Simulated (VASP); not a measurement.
These are PBE GGA, VASP's PBE PAW potentials (set 64) (plane waves; VASP 6.6.1) values and carry that method's errors.

Input for VASP

INCAR:
```
SYSTEM = InSe
PREC = Accurate
ENCUT = 300
EDIFF = 1E-6
NELM = 100
ALGO = Normal
LREAL = .FALSE.
LASPH = .TRUE.
ISMEAR = -1
SIGMA = 0.05
GGA = PE
LMAXMIX = 4
LWAVE = .FALSE.
LCHARG = .FALSE.
ISIF = 2
```

KPOINTS:
```
Automatic mesh
0
Gamma
5 5 1
0 0 0
```

POSCAR:
```
InSe
4.1160980
  1.0000000000   0.0000000000   0.0000000000
 -0.5000000000   0.8660252987   0.0000000000
  0.0000000000   0.0000000000   4.3121235209
In Se
4 4
Cart
 -0.0000005000   0.5773504878   1.4242943989
  0.5000005000   0.2886748109   2.8878291219
  0.5000005000   0.2886748109   3.5803561594
 -0.0000005000   0.5773504878   0.7317673615
 -0.0000005000   0.5773504878   2.5757176215
  0.5000005000   0.2886748109   1.7364058994
  0.5000005000   0.2886748109   0.4196558611
 -0.0000005000   0.5773504878   3.8924676598
```

POTCAR, in this order: In_d Se (PBE.64 set). Program: vasp_std.

What VASP printed:

OSZICAR:
```
       N       E                     dE             d eps       ncg     rms          rms(c)
DAV:   1     0.625312285026E+03    0.62531E+03   -0.25686E+04   466   0.124E+03
DAV:   2     0.539813652510E+02   -0.57133E+03   -0.55715E+03   473   0.366E+02
DAV:   3    -0.250701241608E+02   -0.79051E+02   -0.76985E+02   543   0.161E+02
DAV:   4    -0.291677498945E+02   -0.40976E+01   -0.40763E+01   532   0.382E+01
DAV:   5    -0.293207517621E+02   -0.15300E+00   -0.15297E+00   599   0.652E+00    0.882E+00
DAV:   6    -0.283745220739E+02    0.94623E+00   -0.20148E+00   594   0.165E+01    0.540E+00
DAV:   7    -0.283708634936E+02    0.36586E-02   -0.10049E+00   618   0.489E+00    0.144E+00
DAV:   8    -0.283637302179E+02    0.71333E-02   -0.86045E-02   634   0.268E+00    0.893E-01
DAV:   9    -0.283667746490E+02   -0.30444E-02   -0.17512E-02   516   0.540E-01    0.248E-01
DAV:  10    -0.283671450079E+02   -0.37036E-03   -0.11289E-03   709   0.280E-01    0.165E-01
DAV:  11    -0.283675652673E+02   -0.42026E-03   -0.89438E-04   524   0.168E-01    0.713E-02
DAV:  12    -0.283675537331E+02    0.11534E-04   -0.51548E-05   642   0.397E-02    0.207E-02
DAV:  13    -0.283675676384E+02   -0.13905E-04   -0.30851E-05   580   0.344E-02    0.117E-02
DAV:  14    -0.283675682274E+02   -0.58892E-06   -0.33070E-06   421   0.181E-02
   1 F= -.28367568E+02 E0= -.28367161E+02  d E =-.814739E-03
```

File OUTCAR:
```
------------------------ aborting loop because EDIFF is reached ----------------------------------------
  FORCE on cell =-STRESS in cart. coord.  units (eV):
  Direction    XX          YY          ZZ          XY          YZ          ZX
  --------------------------------------------------------------------------------------
  Total       -1.5064660     -1.5064657     -1.4137542      0.0000000     -0.0000000      0.0000000
  in kB       -9.2681069     -9.2681046     -8.6977232      0.0000000     -0.0000000      0.0000000
  external PRESSURE =      -9.0779782 kB  Pullay stress =       0.0000000 kB
  volume of cell :      260.42
      direct lattice vectors                 reciprocal lattice vectors
     4.116098000  0.000000000  0.000000000     0.242948540  0.140266422  0.000000000
    -2.058049000  3.564645000  0.000000000     0.000000000  0.280532844  0.000000000
     0.000000000  0.000000000 17.749123000     0.000000000  0.000000000  0.056340812
 POSITION                                       TOTAL-FORCE (eV/Angst)
 -----------------------------------------------------------------------------------
     -0.00000      2.37643      5.86254         0.000000      0.000000      0.033410
      2.05805      1.18821     11.88659        -0.000000     -0.000000     -0.033410
      2.05805      1.18821     14.73710        -0.000000     -0.000000      0.033410
     -0.00000      2.37643      3.01203        -0.000000      0.000000     -0.033410
     -0.00000      2.37643     10.60191        -0.000000     -0.000000      0.185152
      2.05805      1.18821      7.14722         0.000000     -0.000000     -0.185152
      2.05805      1.18821      1.72734         0.000000     -0.000000      0.185152
     -0.00000      2.37643     16.02178         0.000000     -0.000000     -0.185152
 -----------------------------------------------------------------------------------
    total drift:                               -0.000799      0.000173      0.000013
  FREE ENERGIE OF THE ION-ELECTRON SYSTEM (eV)
  ---------------------------------------------------
  free  energy   TOTEN  =       -28.3675682274 eV

  energy  without entropy=      -28.3667534887  energy(sigma->0) =      -28.36716086
```
(Selected blocks of OUTCAR.)

At this cut-off the stress carries a Pulay error, which pulls relaxed volumes low.

The structure comes from a computed database's InSe entry (P6_3/mmc). The cell was not relaxed at this level.
